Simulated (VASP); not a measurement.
These are PBE GGA, VASP's PBE PAW potentials (set 64) (plane waves; VASP 6.6.1) values and carry that method's errors.

A VASP calculation is set up with these files.

File POSCAR:
```
Ca(ZnP)2
1.0
  4.0154300000   0.0000000000   0.0000000000
 -2.0077150000   3.4774640000   0.0000000000
  0.0000000000   0.0000000000   6.8128800000
Ca Zn P
1 2 2
Cartesian
  0.0000000000   0.0000000000   0.0000000000
 -0.0000020077   2.3183104925   4.3144606464
  2.0077170077   1.1591535075   2.4984193536
  2.0077170077   1.1591535075   5.0159829000
 -0.0000020077   2.3183104925   1.7968971000
```

**INCAR**
```
SYSTEM = Ca(ZnP)2
PREC = Accurate; ENCUT = 400; LREAL = .False.
LASPH = .True.; KSPACING = 0.8; KGAMMA = .False.
EDIFF = 1E-6; NELM = 100; ALGO = Normal
LMAXMIX = 4
ISMEAR = 0; SIGMA = 0.05
GGA = PE
ISIF = 2
LWAVE = .False.; LCHARG = .False.
```

POTCAR, in this order: Ca_sv Zn P (PBE.64 set). Program: vasp_std.

Problem. Predict the energy per atom (σ→0), pressure, largest force.

Solution. 
The energy per atom (σ→0) comes out as -3.604 eV/atom, the pressure comes out as 1.89 GPa and the largest force is 0.294 eV/Å.

File OSZICAR:
```
...
DAV:   8    -0.180199075206E+02    0.90097E-03   -0.92338E-02   336   0.331E+00    0.146E+00
DAV:   9    -0.180208677082E+02   -0.96019E-03   -0.23458E-02   264   0.228E+00    0.204E-01
DAV:  10    -0.180209708259E+02   -0.10312E-03   -0.17670E-03   256   0.413E-01    0.144E-01
DAV:  11    -0.180212857013E+02   -0.31488E-03   -0.10549E-03   304   0.288E-01    0.397E-02
DAV:  12    -0.180213201073E+02   -0.34406E-04   -0.21370E-04   248   0.156E-01    0.238E-02
DAV:  13    -0.180213273258E+02   -0.72185E-05   -0.36888E-05   248   0.359E-02    0.523E-03
DAV:  14    -0.180213277211E+02   -0.39526E-06   -0.23307E-06   224   0.114E-02
   1 F= -.18021328E+02 E0= -.18021328E+02  d E =-.785892E-11
```

The structure comes from a computed database's CaZn2P2 entry (P-3m1); how it stands against other phases isn't given here. The cell was not relaxed at this level. The run is one of a series of settings (KGAMMA = .FALSE., KSPACING = 0.8, KPOINTS file removed against the base run). This one is coarse on purpose: KSPACING = 0.8 gives only a 3×3×2 mesh (4 irreducible k-points), against 6×6×3 in the base run, so the energy, pressure and force shouldn't be taken as converged PBE values.
